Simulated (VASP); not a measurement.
All values below come from PBEsol GGA, VASP's PBE PAW potentials (set 64) (plane waves; VASP 6.6.1).

Input for VASP

**INCAR**
```
SYSTEM = GaSe
PREC = Accurate
ENCUT = 400
EDIFF = 1E-7
NELM = 100
ALGO = Normal
LREAL = .FALSE.
LASPH = .TRUE.
ISMEAR = 0
SIGMA = 0.05
GGA = PS
LMAXMIX = 4
LWAVE = .FALSE.
LCHARG = .FALSE.
LORBIT = 11
ICHARG = 11
```

File POSCAR:
```
GaSe
8.3789350
  0.2237670902   0.1291919992   0.9660422980
 -0.2237670902   0.1291919992   0.9660422980
  0.0000000000  -0.2583839983   0.9660422980
Ga Se
2 2
Cart
  0.0000000000   0.0000000000   2.7527294922
 -0.0000000000   0.0000000000   0.1443986317
 -0.0000000000   0.0000000000   0.6809851681
  0.0000000000   0.0000000000   1.2502037888
```

### KPOINTS
```
k-points along high-symmetry lines
12
Line-mode
Reciprocal
  0.000000   0.000000   0.000000 ! GAMMA
 -0.500000  -0.500000  -0.500000 ! T

 -0.500000  -0.500000  -0.500000 ! T
 -0.500000  -0.177111  -0.822889 ! H_2

 -0.177111   0.177111  -0.500000 ! H_0
  0.000000   0.000000  -0.500000 ! L

  0.000000   0.000000  -0.500000 ! L
  0.000000   0.000000   0.000000 ! GAMMA

  0.000000   0.000000   0.000000 ! GAMMA
  0.000000   0.338555  -0.338555 ! S_0

 -0.338555   0.000000  -0.661445 ! S_2
 -0.500000   0.000000  -0.500000 ! F

 -0.500000   0.000000  -0.500000 ! F
  0.000000   0.000000   0.000000 ! GAMMA
```

POTCAR, in this order: Ga_d Se (PBE.64 set). Program: vasp_std. Read from the step before: CHGCAR.

Output

**OSZICAR**
```
       N       E                     dE             d eps       ncg     rms          rms(c)
DAV:   1     0.254056433795E+03    0.25406E+03   -0.16185E+04  3878   0.197E+03
DAV:   2     0.162640092073E+02   -0.23779E+03   -0.23410E+03  4299   0.442E+02
DAV:   3    -0.128886348509E+02   -0.29153E+02   -0.28162E+02  4753   0.124E+02
DAV:   4    -0.138018255179E+02   -0.91319E+00   -0.91165E+00  4741   0.245E+01
DAV:   5    -0.138190171430E+02   -0.17192E-01   -0.17183E-01  4773   0.291E+00
DAV:   6    -0.138199234015E+02   -0.90626E-03   -0.90624E-03  5787   0.606E-01
DAV:   7    -0.138199313338E+02   -0.79324E-05   -0.79322E-05  4907   0.502E-02
DAV:   8    -0.138199315160E+02   -0.18212E-06   -0.18212E-06  5489   0.809E-03
DAV:   9    -0.138199315193E+02   -0.33915E-08   -0.34057E-08  3536   0.113E-03
   1 F= -.13819932E+02 E0= -.13819932E+02  d E =-.889278E-15
```

File OUTCAR:
```
 val. band max:        3.1892740980   @ k =  -0.5000  -0.5000  -0.5000

 cond. band min:       4.1374963960   @ k =  -0.5000  -0.5000  -0.5000



 k-point     1 :       0.0000    0.0000    0.0000
  band No.  band energies     occupation
      1     -11.9074      2.00000
      2     -11.7752      2.00000
      3     -11.7752      2.00000
      4     -11.7107      2.00000
      5     -11.7107      2.00000
      6     -11.7098      2.00000
      7     -11.7098      2.00000
      8     -11.5614      2.00000
      9     -11.5507      2.00000
     10     -11.5507      2.00000
     11     -11.0602      2.00000
     12     -10.6509      2.00000
     13      -3.9050      2.00000
     14      -0.4770      2.00000
     15       1.6350      2.00000
     16       1.9149      2.00000
     17       1.9149      2.00000
     18       1.9582      2.00000
     19       1.9582      2.00000
     20       5.0471      0.00000
     21       5.4261      0.00000
     22       7.2360      0.00000
     23       7.2360      0.00000

 k-point     2 :      -0.0455   -0.0455   -0.0455
  band No.  band energies     occupation
      1     -11.9074      2.00000
      2     -11.7752      2.00000
      3     -11.7752      2.00000
      4     -11.7107      2.00000
      5     -11.7107      2.00000
      6     -11.7098      2.00000
      7     -11.7098      2.00000
      8     -11.5617      2.00000
      9     -11.5507      2.00000
     10     -11.5507      2.00000
     11     -11.0583      2.00000
     12     -10.6530      2.00000
     13      -3.8992      2.00000
     14      -0.5032      2.00000
     15       1.6667      2.00000
     16       1.9101      2.00000
     17       1.9101      2.00000
     18       1.9631      2.00000
     19       1.9631      2.00000
     20       5.0359      0.00000
     21       5.4252      0.00000
     22       7.2349      0.00000
     23       7.2349      0.00000

 k-point     3 :      -0.0909   -0.0909   -0.0909
  band No.  band energies     occupation
...
```

The density is held fixed in this step, so its total energy and stress have no physical meaning. Without a dispersion term in the relaxation, distances and binding between the weakly bound layers, chains or molecules are unreliable, and so is what depends on them.

The structure comes from a computed database's GaSe entry (R3m); how it stands against other phases isn't given here. It was relaxed first, which changed the volume by -8 %.
